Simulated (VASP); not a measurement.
These are RPBE GGA, VASP's PBE PAW potentials (set 64) (plane waves; VASP) values and carry that method's errors.

Input for VASP

### KPOINTS
```
Automatic mesh
0
Gamma
6 6 6
0 0 0
```

**INCAR**
```
! general
SYSTEM  =  Li2S
PREC    =  Accurate
ENCUT   =  520
LREAL   =  .FALSE.
LASPH   =  .TRUE.

! electronic loop
EDIFF   =  1E-6
NELM    =  100
ALGO    =  Normal

! smearing
ISMEAR  =  0
SIGMA   =  0.05

! functional
GGA     =  RP

! ions
IBRION  =  2
NSW     =  60
ISIF    =  3
EDIFFG  =  -0.02

! output
LWAVE   =  .FALSE.
LCHARG  =  .FALSE.
```

POSCAR:
```
Li2S
1.0
  0.0000000000   2.8833827060   2.8833827060
  2.8833827060   0.0000000000   2.8833827060
  2.8833827060   2.8833827060   0.0000000000
Li S
2 1
direct
  0.2500000000   0.2500000000   0.2500000000
  0.7500000000   0.7500000000   0.7500000000
  0.0000000000   0.0000000000   0.0000000000
```

POTCAR, in this order: Li_sv S (PBE.64 set). Program: vasp_std.

The run wrote:

File OSZICAR:
```
       N       E                     dE             d eps       ncg     rms          rms(c)
DAV:   1     0.422275653086E+02    0.42228E+02   -0.53666E+03   320   0.115E+03
DAV:   2    -0.553253334160E+01   -0.47760E+02   -0.45118E+02   402   0.203E+02
DAV:   3    -0.113879547955E+02   -0.58554E+01   -0.58403E+01   566   0.595E+01
DAV:   4    -0.117319842010E+02   -0.34403E+00   -0.34352E+00   490   0.142E+01
DAV:   5    -0.117389503760E+02   -0.69662E-02   -0.69659E-02   498   0.192E+00    0.453E+00
DAV:   6    -0.114400022248E+02    0.29895E+00   -0.67828E-01   344   0.383E+00    0.351E+00
DAV:   7    -0.114346732208E+02    0.53290E-02   -0.20635E-01   436   0.244E+00    0.201E+00
DAV:   8    -0.114545594559E+02   -0.19886E-01   -0.49790E-02   386   0.147E+00    0.596E-01
DAV:   9    -0.114539842837E+02    0.57517E-03   -0.18748E-03   440   0.265E-01    0.304E-01
DAV:  10    -0.114554809314E+02   -0.14966E-02   -0.50489E-03   350   0.418E-01    0.260E-01
DAV:  11    -0.114554508695E+02    0.30062E-04   -0.21276E-04   440   0.105E-01    0.798E-02
DAV:  12    -0.114554724948E+02   -0.21625E-04   -0.23034E-05   364   0.333E-02    0.290E-02
DAV:  13    -0.114554796181E+02   -0.71234E-05   -0.23403E-05   408   0.285E-02    0.133E-02
DAV:  14    -0.114554792877E+02    0.33042E-06   -0.46996E-07   390   0.749E-03
   1 F= -.11455479E+02 E0= -.11455479E+02  d E =-.114555E+02
```

File OUTCAR:
```
------------------------ aborting loop because EDIFF is reached ----------------------------------------
  FORCE on cell =-STRESS in cart. coord.  units (eV):
  Direction    XX          YY          ZZ          XY          YZ          ZX
  --------------------------------------------------------------------------------------
  Total        0.0365747      0.0365747      0.0365747     -0.0000000      0.0000000      0.0000000
  in kB        1.2222360      1.2222360      1.2222360     -0.0000000      0.0000000      0.0000000
  external PRESSURE =       1.2222360 kB  Pullay stress =       0.0000000 kB
  volume of cell :       47.94
      direct lattice vectors                 reciprocal lattice vectors
     0.000000000  2.883382706  2.883382706    -0.173407435  0.173407435  0.173407435
     2.883382706  0.000000000  2.883382706     0.173407435 -0.173407435  0.173407435
     2.883382706  2.883382706  0.000000000     0.173407435  0.173407435 -0.173407435
 POSITION                                       TOTAL-FORCE (eV/Angst)
 -----------------------------------------------------------------------------------
      1.44169      1.44169      1.44169         0.000000      0.000000      0.000000
      4.32507      4.32507      4.32507        -0.000000     -0.000000     -0.000000
      0.00000      0.00000      0.00000        -0.000000     -0.000000     -0.000000
 -----------------------------------------------------------------------------------
    total drift:                                0.000000     -0.000000      0.000000
  FREE ENERGIE OF THE ION-ELECTRON SYSTEM (eV)
  ---------------------------------------------------
  free  energy   TOTEN  =       -11.4554792877 eV

  energy  without entropy=      -11.4554792877  energy(sigma->0) =      -11.45547929

 reached required accuracy - stopping structural energy minimisation
```
(Selected blocks of OUTCAR.)

The compound is Li2S in the antifluorite structure. It was relaxed first. The start is the result of an earlier pass.
